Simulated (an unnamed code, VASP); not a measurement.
# Cross-check of WO2 between VASP and the unnamed code, part 3 of 3

Wanted: the spread between two codes on one cell, functional and k mesh. The cell is taken from a series of runs on this material, whose earlier steps may have relaxed, scaled, displaced or heated it; both programs get it as it stands.

VASP 6.6.1 and the unnamed code.

So far: unnamed code: zone-centre phonons, LDA, pair 1; Differences; VASP: zone-centre phonons, LDA, pair 2; the unnamed code: zone-centre phonons, LDA, pair 2; Side by side; the unnamed code: zone-centre phonons, LDA, pair 3.

## (9) VASP: zone-centre phonons, LDA, pair 3

Level of this step: LDA, no spin polarisation; plane waves and PAW (W, O) (VASP).

The same cell, functional (in two slightly different forms) and mesh now go to VASP, with its own data sets.

Input file INCAR:

```
SYSTEM = WO2
PREC = Accurate
ENCUT = 600
EDIFF = 1E-08
NELM = 120
ISMEAR = 0
SIGMA = 0.01
LREAL = .FALSE.
ALGO = Normal
GGA = PW92
NBANDS = 15
LASPH = .TRUE.
LORBIT = 11
LWAVE = .FALSE.
LCHARG = .FALSE.
ISIF = 2
IBRION = 8
GGA_COMPAT = .FALSE.
EFERMI = MIDGAP
NELMDL = -8
KPAR = 2
```

Input file POSCAR:

```
WO2
1.0
    2.7368714720      0.0000000000      0.0000000000
   -1.3684357360      2.4185716547      0.0000000000
    0.0000000000      0.0000000000     28.7000000000
W O
1 2
Direct
    0.3339253341      0.6678506681      0.3484320557
    0.6663706664      0.3327413326      0.3910921820
    0.6663706664      0.3327413326      0.3057719294
```

Input file KPOINTS:

```
Automatic mesh
0
Gamma
12 12 1
0 0 0
```

Potentials, in the order of the species: W and O (LDA family, release 64).

On the command line:

```console
> mpirun -np 2 vasp_std
```

Numbers of over 12 decimals in the logs are rounded to 6 here.

The program printed:

```text
[... set-up lines as in an earlier step ...]
 entering main loop
       N       E                     dE             d eps       ncg     rms          rms(c)
DAV:   1     0.181631196233E+03    0.18163E+03   -0.71972E+03  1290   0.994E+02
DAV:   2    -0.129468743618E+02   -0.19458E+03   -0.17678E+03  2188   0.221E+02
DAV:   3    -0.355508857071E+02   -0.22604E+02   -0.22395E+02  1858   0.988E+01
DAV:   4    -0.358867954487E+02   -0.33591E+00   -0.33469E+00  1508   0.144E+01
[...]
DAV:  26    -0.315721289045E+02   -0.22230E-07   -0.35299E-10  1254   0.831E-05    0.195E-05
DAV:  27    -0.315721289151E+02   -0.10578E-07   -0.27342E-11  1219   0.492E-05    0.241E-06
DAV:  28    -0.315721289201E+02   -0.49909E-08    0.41920E-11  1261   0.271E-05
   1 F= -.31572129E+02 E0= -.31572129E+02  d E =0.000000E+00
 Linear response reoptimize wavefunctions to high precision
DAV:   1    -0.315721289229E+02   -0.28876E-08    0.64511E-11  1275   0.176E-05
DAV:   2    -0.315721289229E+02    0.10914E-10    0.67164E-11  1310   0.424E-06
 Linear response DOF=           6
 Linear response progress:
[...]
RMM:   9    -0.344217331272E+00   -0.16791E-06    0.77012E-10  2324   0.807E-05    0.407E-05
RMM:  10    -0.344217500329E+00   -0.16906E-06   -0.47684E-10  2320   0.310E-05    0.157E-05
RMM:  11    -0.344217506856E+00   -0.65275E-08    0.69480E-10  2316   0.153E-05    0.328E-06
 first order change of Fermi-energy   0.86488E-01
 force on displaced ion       2 direction 2 :   0.000 -15.215   0.697
 Linear response progress:
  Degree of freedom:   6/  6
       N       E                     dE             d eps       ncg     rms          rms(c)
RMM:   1    -0.419467359387E+00   -0.41947E+00    0.26296E-01  2551   0.432E+00
RMM:   2    -0.405087861691E+00    0.14379E-01   -0.76962E-03  2000   0.736E-01    0.684E-01
RMM:   3    -0.405267327069E+00   -0.17947E-03   -0.28540E-03  2146   0.366E-01    0.367E-01
RMM:   4    -0.406093812540E+00   -0.82649E-03   -0.98561E-04  2161   0.174E-01    0.194E-01
[...]
RMM:  17    -0.405856217505E+00    0.16070E-06    0.32756E-08  2317   0.724E-05    0.280E-06
RMM:  18    -0.405856166697E+00    0.50809E-07    0.13845E-08  2299   0.377E-05    0.136E-06
RMM:  19    -0.405856172924E+00   -0.62269E-08    0.10023E-08  2212   0.170E-05    0.727E-07
 first order change of Fermi-energy  -0.19506E+01
 force on displaced ion       2 direction 3 :   0.000   0.711 -30.300
 Linear response finished
```

OUTCAR, selected parts (step 9):

```text
  Total        2.7781976      1.0927182      0.4332061      0.0000000      0.0000000      0.0000000
  in kB       23.4303325      9.2155975      3.6535062      0.0000000      0.0000000      0.0000000
  external PRESSURE =      12.0998121 kB  Pullay stress =       0.0000000 kB

 POSITION                                       TOTAL-FORCE (eV/Angst)
 -----------------------------------------------------------------------------------
      0.00000      1.61524     10.00000         0.000000      0.025193      0.000000
      1.36844      0.80476     11.22435         0.000000     -0.012597      0.212929
      1.36844      0.80476      8.77565         0.000000     -0.012597     -0.212929
 -----------------------------------------------------------------------------------
    total drift:                               -0.000001      0.000599     -0.000126

[... 1 part as in an earlier step ...]

[... 1 further part left out ...]
```

## (10) Side by side

What differs besides the data sets and the points named for the pairs above, as far as they apply: the data sets hold 26 valence electrons in the unnamed code (on its PAW soft_1 files) and 18 in VASP. Total energies have different zeros and are not compared.

Both answers:

```
             quantity  unnamed  VASP  difference
optical mode 1 (cm⁻¹)   507.6  522.6     -2.87 %
optical mode 2 (cm⁻¹)   515.6  530.2     -2.74 %
optical mode 3 (cm⁻¹)   517.4  534.0     -3.10 %
optical mode 4 (cm⁻¹)   528.8  545.1     -3.00 %
optical mode 5 (cm⁻¹)   732.9  746.1     -1.77 %
optical mode 6 (cm⁻¹)   736.6  746.3     -1.29 %
```

Modes are paired by rising frequency, not by their patterns, so a pair may set unlike modes beside each other; they are those without the splitting of longitudinal modes. Where the cell holds vacuum, a pressure given here is an average over it and none of the material.

## (11) Outcome

- r.m.s. difference of the optical zone-centre modes, each program's sorted by frequency (zone-centre phonons, LDA, pair 1): 15 cm⁻¹
- difference in optical mode 3 (zone-centre phonons, LDA, pair 1): -3.0 %
- r.m.s. difference of the optical zone-centre modes, each program's sorted by frequency (zone-centre phonons, LDA, pair 2): 15 cm⁻¹
- difference in optical mode 3 to 4 (zone-centre phonons, LDA, pair 2): -3.1 %
- r.m.s. difference of the optical zone-centre modes, each program's sorted by frequency (zone-centre phonons, LDA, pair 3): 14 cm⁻¹
- difference in optical mode 3 (zone-centre phonons, LDA, pair 3): -3.1 %

What this shows: The r.m.s. difference of the optical zone-centre modes, each program's sorted by frequency is 15 cm⁻¹ (zone-centre phonons, LDA, pair 1). The data sets hold unlike numbers of valence electrons (26 in the unnamed code and 18 in VASP), so part of the differences may come from the potentials. Among the rows given in per cent, the largest difference of the zone-centre phonons, LDA, pair 1 pair is in optical mode 3, -3.0 %. Among the rows given in per cent, the largest difference of the zone-centre phonons, LDA, pair 2 pair is in optical mode 3 to 4, -3.1 %. Among the rows given in per cent, the largest difference of the zone-centre phonons, LDA, pair 3 pair is in optical mode 3, -3.1 %. Such differences can come from data sets, numerical settings and the points named under the comparisons, not from the functional's error against experiment.

[Lines on the potential files, build, host, timing and source positions are cut from VASP's logs without a mark.]

[Logs are printed without paths, hosts, clocks, repeated set-up lines and the standing remarks that a program may print on its own settings, such as how far it seeks lower states.]

[Hosts, paths, dates, database ids (printed as entryN), source tags and the programs' standing remarks are cut or masked in the printed files.]

[VASP runs that did not converge can be left out without a line of their own.]
